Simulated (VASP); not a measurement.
VASP runs on CuI (zinc blende) share one base input (PBE GGA, plane waves, VASP's PBE PAW potentials (set 64)) and change the settings named in each case.

**INCAR**
```
SYSTEM=CuI
PREC=Accurate; ENCUT=400; LREAL=.FALSE.
LASPH=.TRUE.
EDIFF=1E-6; NELM=100; ALGO=Normal
LMAXMIX=4
ISMEAR=0; SIGMA=0.05
GGA=PE
ISIF=2
LWAVE=.FALSE.; LCHARG=.FALSE.
```

File POSCAR:
```
CuI
1
    0.0000000000     3.0855000000     3.0855000000
    3.0855000000     0.0000000000     3.0855000000
    3.0855000000     3.0855000000     0.0000000000
Cu I
1 1
Direct
  0.0000000000   0.0000000000   0.0000000000
  0.2500000000   0.2500000000   0.2500000000
```

**KPOINTS**
```
Automatic
0
Gamma
 7 7 7
0 0 0
```

POTCAR, in this order: Cu I (PBE.64 set). Program: vasp_std.

| change | E(σ→0) (eV/atom) | −TS (eV) |
|---|---|---|
| base run | -2.7750 | 0.0000 |
| NELECT = 17.5 | -3.5892 | -0.0020 |
| NELECT = 17.9 | -2.9604 | -0.0015 |
| NELECT = 17.98 | ___ | -0.0003 |
| NELECT = 18.02 | -2.7208 | -0.0006 |
| NELECT = 18.1 | ___ | -0.0012 |
| NELECT = 18.5 | -1.2087 | -0.0065 |

Question: Some entries are withheld; supply them.

Answer: 
- NELECT = 18.1, E(σ→0) (eV/atom): -2.4867
- NELECT = 17.98, E(σ→0) (eV/atom): -2.8135

Charged cells carry a uniform compensating background. Their energies depend on the zero chosen for the average potential, so the fall on removing electrons doesn't mean that the charged crystal is more stable. The small −TS terms of the doped cells also depend on the k-mesh, as few k-points hold the added carriers. Unless said otherwise, spin-orbit coupling is left out, though it shifts the bands of the heavy elements here.

Left out are runs that ran out of time, are held back, or changed the cell or the kind of run, fixed moments of cells without a moment, rows past the twelfth, gaps on odd meshes, pressures of charged cells and columns that move by less than the noise.

The compound is CuI in the zinc blende structure. The cell was not relaxed at this level.
